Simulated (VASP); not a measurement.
Method: vdW-DF-cx, VASP's PBE PAW potentials (set 64) (plane waves; VASP). For the first row: Settings: 520 eV cut-off, 6×6×3 Γ-centred mesh, Gaussian smearing of 0.050 eV, potentials Mg Sb.

```csv
system,energy (eV/atom)
Mg3Sb2 (a-la2o3),-1.4290
Mg (hcp),-0.1620
Sb (a7),-2.3681
```

The references are the elements' solids at the same level; no temperature or zero-point terms are added.  Spin-orbit coupling is left out.

Problem. What is the formation energy per atom of Mg3Sb2?

Solution. The references average (3×(-0.1620) + 2×(-2.3681))/5 = -1.0444 eV, so the formation energy is -1.4290 − (-1.0444) = -0.385 eV/atom.
